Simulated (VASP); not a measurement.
# RbMnO4 (P4/mmm) in VASP: further runs

Runs on RbMnO4. Level: r2SCAN. Tasks: single point.

Everything below comes from runs of VASP 6.6.1. Logs are shortened: lines on timing, memory, paths and dates and some standing lists are left out, and cuts for length are marked.

### 1 The cell of the first run

The structure is tetragonal, space group P4/mmm (No. 123). Conventional cell: a = 3.536 Å, b = 3.536 Å, c = 6.095 Å, α = 90.00°, β = 90.00°, γ = 90.00°. Within 3.7 Å of Rb (site symmetry 4/mmm) lie 16 O at 2.85 to 3.52 Å and 4 Rb at 3.54 Å. Within 2.2 Å of Mn (site symmetry 4/mmm) lie 6 O at 1.69 to 1.77 Å. O (site symmetry mmm) has 2 Mn at 1.77 Å within 2.3 Å. O (site symmetry 4mm) has 1 Mn at 1.69 Å within 2.2 Å.

### 2 Single point, r2SCAN

POSCAR reads:

```
RbMnO4
1.0
    3.5362573600      0.0000000000      0.0000000000
    0.0000000000      3.5362573600      0.0000000000
    0.0000000000      0.0000000000      6.0952249100
Rb Mn O
1 1 4
Direct
    0.5000000000      0.5000000000      0.5000000000
    0.0000000000      0.0000000000      0.0000000000
    0.5000000000      0.0000000000      0.0000000000
    0.0000000000      0.5000000000      0.0000000000
    0.0000000000      0.0000000000      0.2770000000
    0.0000000000      0.0000000000      0.7230000000
```

INCAR.step1 reads:

```
SYSTEM = RbMnO4
PREC     = Accurate       ! precision mode
ENCUT    = 660            ! plane-wave cutoff, eV
ISMEAR   = -1             ! smearing method
SIGMA    = 0.1            ! smearing width, eV
LREAL    = .False.        ! projectors in reciprocal space
LASPH    = .True.         ! aspherical terms in the spheres
NELM     = 120            ! most SCF steps
NBANDS   = 33             ! bands
GGA      = PE             ! functional
ALGO     = Normal         ! electronic algorithm
EDIFF    = 1E-5           ! SCF threshold, eV
LWAVE    = .True.         ! write WAVECAR
LCHARG   = .False.        ! write CHGCAR
GGA_COMPAT= .False.
```

INCAR.step2 reads:

```
SYSTEM = RbMnO4
PREC     = Accurate       ! precision mode
ENCUT    = 660            ! plane-wave cutoff, eV
EDIFF    = 1E-6           ! SCF threshold, eV
ISMEAR   = -1             ! smearing method
SIGMA    = 0.1            ! smearing width, eV
LREAL    = .False.        ! projectors in reciprocal space
LASPH    = .True.         ! aspherical terms in the spheres
NELM     = 120            ! most SCF steps
ALGO     = Normal         ! electronic algorithm
ISIF     = 2              ! what is computed and relaxed
LWAVE    = .False.        ! write WAVECAR
LCHARG   = .True.         ! write CHGCAR
METAGGA  = R2SCAN         ! meta-GGA
LMIXTAU  = .True.       
LELF     = .True.         ! ELF
LVHAR    = .True.       
NBANDS   = 33             ! bands
ISTART   = 1            
GGA_COMPAT= .False.
```

KPOINTS reads:

```
regular mesh
0
Gamma
  5 5 3
  0 0 0
```

Potentials or basis: VASP PAW PBE potentials, release 64 (Rb_sv, Mn_sv, O).

On the command line:

```bash
$ cat potpaw_PBE.64/Rb_sv/POTCAR potpaw_PBE.64/Mn_sv/POTCAR potpaw_PBE.64/O/POTCAR > POTCAR
$ cp INCAR.step1 INCAR
$ mpirun -np 1 vasp_std > vasp.out
$ cp INCAR.step2 INCAR
$ mpirun -np 1 vasp_std > vasp.out
```

OUTCAR:

```text
SYSTEM = RbMnO4
   PREC = Accurate
   ENCUT = 660
   EDIFF = 1E-6
   ISMEAR = -1
   LREAL = .False.
   LASPH = .True.
   NELM = 120
   ISIF = 2
   METAGGA = R2SCAN
   ISTART = 1

 ion  position               nearest neighbor table
   1  0.500  0.500  0.500-   5 2.85   6 2.85   5 2.85   6 2.85   5 2.85   6 2.85   5 2.85   6 2.85
                             4 3.52   3 3.52   4 3.52   3 3.52   4 3.52   4 3.52   3 3.52   3 3.52
   2  0.000  0.000  0.000-   5 1.69   6 1.69   3 1.77   4 1.77   4 1.77   3 1.77   1 3.94   1 3.94
                             1 3.94   1 3.94   1 3.94   1 3.94   1 3.94   1 3.94
   3  0.500  0.000  0.000-   2 1.77   2 1.77   1 3.52   1 3.52   1 3.52   1 3.52
   4  0.000  0.500  0.000-   2 1.77   2 1.77   1 3.52   1 3.52   1 3.52   1 3.52
   5  0.000  0.000  0.277-   2 1.69   1 2.85   1 2.85   1 2.85   1 2.85
   6  0.000  0.000  0.723-   2 1.69   1 2.85   1 2.85   1 2.85   1 2.85

  LATTYP: Found a simple tetragonal cell.
 ALAT       =     3.5362573600
 C/A-ratio  =     1.7236372496

  Lattice vectors:

 A1 = (   3.5362573600,   0.0000000000,   0.0000000000)
 A2 = (   0.0000000000,   3.5362573600,   0.0000000000)
 A3 = (   0.0000000000,   0.0000000000,   6.0952249100)

Analysis of symmetry for initial positions (statically):
=====================================================================
 Subroutine PRICEL returns:
 Original cell was already a primitive cell.

 Routine SETGRP: Setting up the symmetry group for a
 simple tetragonal supercell.

 Subroutine GETGRP returns: Found 16 space group operations
 (whereof 16 operations were pure point group operations)
 out of a pool of 16 trial point group operations.

The static configuration has the point symmetry D_4h.

Analysis of symmetry for dynamics (positions and initial velocities):
=====================================================================
 Subroutine PRICEL returns:
 Original cell was already a primitive cell.

 Routine SETGRP: Setting up the symmetry group for a
 simple tetragonal supercell.

 Subroutine GETGRP returns: Found 16 space group operations
 (whereof 16 operations were pure point group operations)
 out of a pool of 16 trial point group operations.

The dynamic configuration has the point symmetry D_4h.

 Subroutine INISYM returns: Found 16 space group operations
 (whereof 16 operations are pure point group operations),
 and found     1 'primitive' translations

[... 89 lines left out ...]
   EDIFF  = 0.1E-05   stopping-criterion for ELM
   LREAL  =      F    real-space projection
   EDIFFG = 0.1E-04   stopping-criterion for IOM
   NSW    =      0    number of steps for IOM
   IBRION =     -1    ionic relax: 0-MD 1-quasi-New 2-CG
   NFREE  =      0    steps in history (QN), initial steepest desc. (CG)
   ISIF   =      2    stress and relaxation
   ISYM   =      2    0-nonsym 1-usesym 2-fastsym
   POTIM  = 0.5000    time-step for ionic-motion
   TEBEG  =    0.0;   TEEND  =   0.0 temperature during run
   PSTRESS=    0.0 pullay stress
   NELECT =      48.0000    total number of electrons
   NUPDOWN=      -1.0000    fix difference up-down
   EMIN   =  10.00;   EMAX   =-10.00  energy-range for DOS
   EFERMI =   0.00;   METHOD = LEGACY
   ISMEAR =    -1;   SIGMA  =   0.10  broadening in eV -4-tet -1-fermi 0-gaus
   EFERMI_NEDOS =   21; number of points for ismear=-14 and -15
   IALGO  =     38    algorithm
   IMIX   =      4    mixing-type and parameters
     AMIX     =   0.40;   BMIX     =  1.00
     AMIX_MAG =   1.60;   BMIX_MAG =  1.00
  volume/ion in A,a.u.               =      12.70        85.73
  Fermi-wavevector in a.u.,A,eV,Ry     =   1.403232  2.651724 26.790681  1.969060
  Thomas-Fermi vector in A             =   2.525914
   LORBIT       =      0    0 simple, 1 ext, 2 COOP (PROOUT), +10 PAW based schemes
   METAGGA = R2SCAN    functional components
   LHFCALC =     F    Hartree Fock is set to
   AEXX    =    0.0000 exact exchange contribution
   IVDW    =     0    specifies the selected vdW correction
   LEPSILON=     F    determine dielectric tensor
   LRPA    =     F    only Hartree local field effects (RPA)
 non-spin polarized calculation
  energy-cutoff  :      660.00
  volume of cell :       76.22
 maximum number of plane-waves:      2961
 NGX is ok and might be reduce to    30
   NGX = 15   NGY = 15   NGZ = 25

 number of electron      48.0000017 magnetization

 Free energy of the ion-electron system (eV)
  ---------------------------------------------------
  ext. energy  EPLUGINS =         0.00000000
  ---------------------------------------------------
  free energy    TOTEN  =       -58.38251759 eV

  energy without entropy =      -58.22783198  energy(sigma->0) =      -58.30517479

 E-fermi :   1.8890     XC(G=0): -10.9541

 val. band max:        1.8724685077   @ k =   0.4000   0.0000   0.0000
 cond. band min:       2.2647618317   @ k =   0.0000   0.0000   0.0000
 fundamental gap:      0.3922933240
 Fermi energy:         1.8890462007

 k-point     1 :       0.0000    0.0000    0.0000
  band No.  band energies     occupation
      1     -82.7495      2.00000
      2     -50.3140      2.00000
      3     -50.0780      2.00000
      4     -50.0780      2.00000
      5     -23.5689      2.00000
      6     -18.2324      2.00000
[... 421 lines left out ...]
     32      12.8526      0.00000
     33      12.9130      0.00000

------------------------ aborting loop because EDIFF is reached ----------------------------------------

  FORCE on cell =-STRESS in cart. coord.  units (eV):
  Direction    XX          YY          ZZ          XY          YZ          ZX
  --------------------------------------------------------------------------------------
  -------------------------------------------------------------------------------------
  Total        4.7678252      4.7678252      3.6825763      0.0000000      0.0000000      0.0000000
  in kB      100.2197802    100.2197802     77.4078259      0.0000000      0.0000000      0.0000000
  external PRESSURE =      92.6157954 kB  Pullay stress =       0.0000000 kB

 VOLUME and BASIS-vectors are now :
 -----------------------------------------------------------------------------
  energy-cutoff  :      660.00
  volume of cell :       76.22
      direct lattice vectors                 reciprocal lattice vectors
     3.536257360  0.000000000  0.000000000     0.282784848  0.000000000  0.000000000
     0.000000000  3.536257360  0.000000000     0.000000000  0.282784848  0.000000000
     0.000000000  0.000000000  6.095224910     0.000000000  0.000000000  0.164062855

 POSITION                                       TOTAL-FORCE (eV/Angst)
 -----------------------------------------------------------------------------------
      1.76813      1.76813      3.04761         0.000000      0.000000      0.000000
      0.00000      0.00000      0.00000         0.000000      0.000000      0.000000
      1.76813      0.00000      0.00000         0.000000      0.000000      0.000000
      0.00000      1.76813      0.00000         0.000000      0.000000      0.000000
      0.00000      0.00000      1.68838        -0.000000     -0.000000      0.448003
      0.00000      0.00000      4.40685        -0.000000     -0.000000     -0.448003
 -----------------------------------------------------------------------------------
    total drift:                               -0.000000     -0.000000      0.000000

  FREE ENERGIE OF THE ION-ELECTRON SYSTEM (eV)
  ---------------------------------------------------
  free  energy   TOTEN  =       -58.3825175932 eV

  energy  without entropy=      -58.2278319814  energy(sigma->0) =      -58.30517479
```

OUTCAR.step1:

```text
SYSTEM = RbMnO4
   PREC = Accurate
   ENCUT = 660
   ISMEAR = -1
   LREAL = .False.
   LASPH = .True.
[... 656 lines left out ...]
      0.00000      1.76813      0.00000        -0.000000     -0.000000      0.000000
      0.00000      0.00000      1.68838        -0.000000      0.000000      1.015093
      0.00000      0.00000      4.40685         0.000000      0.000000     -1.015093
 -----------------------------------------------------------------------------------
    total drift:                               -0.000000     -0.000000      0.000000

  FREE ENERGIE OF THE ION-ELECTRON SYSTEM (eV)
  ---------------------------------------------------
  free  energy   TOTEN  =       -35.4116869534 eV

  energy  without entropy=      -35.2506108029  energy(sigma->0) =      -35.33114888
```

Run time: 2.7 min. Hardware: 1 thread of AMD EPYC 9R14 (Zen 4), shared host; peak memory 0.21 GiB.

Results:

* Free energy: -58.3825 eV
* Pressure: 9.3 GPa
* Largest force: 0.448 eV/Å
* Band gap on the k mesh: zero (bands 24 and 25 overlap by 0.81 eV)

Forces on the atoms (eV/Å):
```
Rb   0.000  0.000  0.000
Mn   0.000  0.000  0.000
O    0.000  0.000  0.000
O    0.000  0.000  0.000
O    0.000  0.000  0.448
O    0.000  0.000 -0.448
```

Caveat: the cell stands under pressure; the PAW data sets were made with another functional, which shifts forces and pressure a little; the run has no spin polarisation.

### 3 Single point, r2SCAN

POSCAR is that of step 2.

INCAR.step1 reads:

```
PREC = Accurate ; ENCUT = 660
ISMEAR = -1 ; SIGMA = 0.1
LREAL = F ; LASPH = T
NELM = 120 ; NBANDS = 33
GGA = PE ; ALGO = Normal
EDIFF = 1E-5 ; LWAVE = T
LCHARG = F ; GGA_COMPAT = F
```

INCAR.step2 reads:

```
PREC = Accurate ; ENCUT = 660
EDIFF = 1E-6 ; ISMEAR = -1
SIGMA = 0.1 ; LREAL = F
LASPH = T ; NELM = 120
ALGO = Normal ; ISIF = 2
LWAVE = F ; LCHARG = F
METAGGA = R2SCAN ; LMIXTAU = T
NBANDS = 33 ; ISTART = 1
GGA_COMPAT = F
```

KPOINTS reads:

```
Automatic mesh
0
Gamma
  5 5 3
```

Potentials or basis: VASP PAW PBE potentials, release 64 (Rb_sv, Mn_sv, O).

On the command line:

```bash
$ cat potpaw_PBE.64/Rb_sv/POTCAR potpaw_PBE.64/Mn_sv/POTCAR potpaw_PBE.64/O/POTCAR > POTCAR
$ cp INCAR.step1 INCAR
$ mpirun -np 1 vasp_std > vasp.out
$ cp INCAR.step2 INCAR
$ mpirun -np 1 vasp_std > vasp.out
```

Wall time 2.7 min (1 thread of Intel Xeon Platinum 8375C at 2.90GHz (Ice Lake), shared host); peak memory 0.24 GiB.

Results (log left out):

```
Free energy            : -58.3825 eV
Pressure               : 9.3 GPa
Largest force          : 0.448 eV/Å
Band gap on the k mesh : zero (bands 24 and 25 overlap by 0.81 eV)
```

Forces in eV/Å, atoms in the order of the input:
```
Rb   0.000  0.000  0.000
Mn   0.000  0.000  0.000
O    0.000  0.000  0.000
O    0.000  0.000  0.000
O    0.000  0.000  0.448
O    0.000  0.000 -0.448
```

Stress tensor (GPa, compression positive):
```
10.02  0.00  0.00
 0.00 10.02  0.00
 0.00  0.00  7.74
```

Levels at points of the mesh, in eV from the Fermi level:
| k point | band 20 | band 21 | band 22 | band 23 | band 24 | band 25 | band 26 | band 27 | band 28 | band 29 |
| --- | --- | --- | --- | --- | --- | --- | --- | --- | --- | --- |
| (0.00, 0.00, 0.00) | -1.55 | -1.18 | -1.18 | -0.78 | -0.78 | -0.46 | 0.38 | 0.70 | 0.70 | 2.89 |

Caveat: the cell stands under pressure; the PAW data sets were made with another functional, which shifts forces and pressure a little; the run has no spin polarisation. With open d or f shells a metallic result of r2SCAN can be an artefact of self-interaction; +U or a hybrid may open a gap.

### 4 Single point, r2SCAN

POSCAR is that of step 3.

INCAR.step1 reads:

```
SYSTEM = RbMnO4
PREC = Accurate ; ENCUT = 660
ISMEAR = -1 ; SIGMA = 0.1
LREAL = .False. ; LASPH = .True.
NELM = 120 ; NBANDS = 33
ISYM = 0 ; GGA = PE
ALGO = Normal ; EDIFF = 1E-5
LWAVE = .True. ; LCHARG = .False.
GGA_COMPAT = .False.
```

INCAR.step2 reads:

```
SYSTEM = RbMnO4
PREC = Accurate ; ENCUT = 660
EDIFF = 1E-6 ; ISMEAR = -1
SIGMA = 0.1 ; LREAL = .False.
LASPH = .True. ; NELM = 120
ALGO = Normal ; ISIF = 2
LWAVE = .False. ; LCHARG = .True.
METAGGA = R2SCAN ; LMIXTAU = .True.
LELF = .True. ; LVHAR = .True.
NBANDS = 33 ; ISYM = 0
ISTART = 1 ; GGA_COMPAT = .False.
```

KPOINTS reads:

```
Automatic mesh
0
Gamma
  5 5 3
  0 0 0
```

On the command line:

```bash
$ cat potpaw_PBE.64/Rb_sv/POTCAR potpaw_PBE.64/Mn_sv/POTCAR potpaw_PBE.64/O/POTCAR > POTCAR
$ cp INCAR.step1 INCAR
$ mpirun -np 1 vasp_std > vasp.out
$ cp INCAR.step2 INCAR
$ mpirun -np 1 vasp_std > vasp.out
```

Run time: 9.2 min. Hardware: 1 thread of Intel Xeon Platinum 8375C at 2.90GHz (Ice Lake), shared host; peak memory 0.3 GiB.

The run converged. Its results:

* Free energy: -58.3825 eV
* Pressure: 9.3 GPa
* Largest force: 0.447 eV/Å
* Band gap on the k mesh: zero (bands 24 and 25 overlap by 0.81 eV)

Forces in eV/Å, atoms in the order of the input:
```
Rb   0.000  0.000  0.000
Mn   0.000  0.000  0.000
O    0.000  0.000  0.000
O    0.000  0.000  0.000
O    0.000  0.000  0.447
O    0.000  0.000 -0.447
```

Stress tensor (GPa, compression positive):
```
10.01  0.00  0.00
 0.00 10.01  0.00
 0.00  0.00  7.74
```

Levels at points of the mesh, in eV from the Fermi level:
| k point | band 20 | band 21 | band 22 | band 23 | band 24 | band 25 | band 26 | band 27 | band 28 | band 29 |
| --- | --- | --- | --- | --- | --- | --- | --- | --- | --- | --- |
| (0.00, 0.00, 0.00) | -1.55 | -1.18 | -1.18 | -0.78 | -0.78 | -0.46 | 0.38 | 0.70 | 0.70 | 2.89 |

Caveat: the cell stands under pressure; the PAW data sets were made with another functional, which shifts forces and pressure a little; the run has no spin polarisation.

The gap in the log of VASP goes by the Fermi energy; the results here count the filled bands.